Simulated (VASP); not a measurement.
# From VASP inputs to the unnamed code: MgSnSb$_{2}$ (II-IV-V2 ordering on zincblende lattice)

INCAR

```
ISMEAR = -1
LWAVE = .FALSE.
SIGMA = 0.02
LCHARG = .FALSE.
NSW = 0
NELM = 120
ENCUT = 520
IBRION = -1
LREAL = .FALSE.
LASPH = .TRUE.
EDIFF = 1E-7
NBANDS = 21
GGA = PS
PREC = Accurate
ISIF = 2
```

KPOINTS

```
KPOINTS created by Atomic Simulation Environment
0
Gamma
6 6 6
0 0 0
```

KPOINTS_OPT

```
special points
10
Reciprocal
0.0000000000 0.0000000000 0.0000000000 1
0.5000000000 0.0000000000 0.0000000000 1
0.5000000000 0.1880552761 -0.1880552761 1
0.8119447239 0.5000000000 0.1880552761 1
0.5000000000 0.5000000000 0.5000000000 1
0.3440276381 0.0000000000 -0.3440276381 1
0.6559723619 0.3440276381 0.0000000000 1
0.5000000000 0.5000000000 0.0000000000 1
0.6559723619 0.6559723619 0.1880552761 1
0.3333333333 0.3333333333 0.3333333333 1
```

POSCAR

```
Mg Sn Sb
 1.0000000000000000
     2.3195360554559996    1.3391847660125640    7.4765905134946360
    -2.3195360554559996    1.3391847660125640    7.4765905134946360
     0.0000000000000000   -2.6783695320251288    7.4765905134946360
 Mg  Sn  Sb
   1   1   2
Cartesian
  2.3195360554559992  1.3391847660125640  7.6959804318513791
 -0.0000000000000001 -0.0000000000000003 11.0413667674897678
 -0.0000000000000000 -0.0000000000000002  8.2800693909484462
  0.0000000000000001 -0.0000000000000008 19.7112741190518825
```

VASP ran with the recommended PBE PAW datasets (26 valence electrons in the cell).

Task: Write an unnamed-code input for this cell and level of theory.

Result: 

```yaml
crystal:
  lattice:
    - [2.3195360555, 1.339184766, 7.4765905135]
    - [-2.3195360555, 1.339184766, 7.4765905135]
    - [0.0, -2.678369532, 7.4765905135]
  atoms:
    - { symbol: Mg, position: [1.0097811927, 0.0097811927, 0.0097811927] }
    - { symbol: Sn, position: [0.4922638979, 0.4922638979, 0.4922638979] }
    - { symbol: Sb, position: [0.3691553156, 0.3691553156, 0.3691553156] }
    - { symbol: Sb, position: [0.8787995938, 0.8787995938, 0.8787995938] }
kpoints:
  mp_grid: { grid: [6, 6, 6] }
  band_path:
    path:
      - [0.0, 0.0, 0.0]
      - [0.5, 0.0, 0.0]
      - [0.5, 0.1880552761, -0.1880552761]
      - [0.8119447239, 0.5, 0.1880552761]
      - [0.5, 0.5, 0.5]
      - [0.3440276381, 0.0, -0.3440276381]
      - [0.6559723619, 0.3440276381, 0.0]
      - [0.5, 0.5, 0.0]
      - [0.6559723619, 0.6559723619, 0.1880552761]
      - [0.3333333333, 0.3333333333, 0.3333333333]
    npoints: 1
hamiltonian:
  xc: pbesol
scf:
  occupations: { method: fermi_dirac, width: 0.02 }
  n_extra_bands: 5
output:
  forces: true
  stress: true
  eigenvalues: true
```

Other inputs would serve too.

```csv
,VASP,unnamed code
gap between bands v and c,-0.20 eV (bands overlap: a metal),-0.19 eV (bands overlap: a metal)
least direct gap,0.00 eV,0.00 eV
pressure,-0.4 GPa,-0.5 GPa
largest force,0.12 eV/Å,0.12 eV/Å
```

The two codes use different PAW datasets and cutoffs. VASP's cell holds 26 valence electrons and the unnamed code's 54. The unnamed code's stress includes a Pulay correction; VASP's doesn't.

The PBEsol single point behind this (4 atoms in its input) took 4.4 min of wall time on one MPI rank of Intel Xeon Platinum 8488C. Launch command: `mpirun -np 1 vasp_std`. The host was shared with other jobs, which can slow a run.
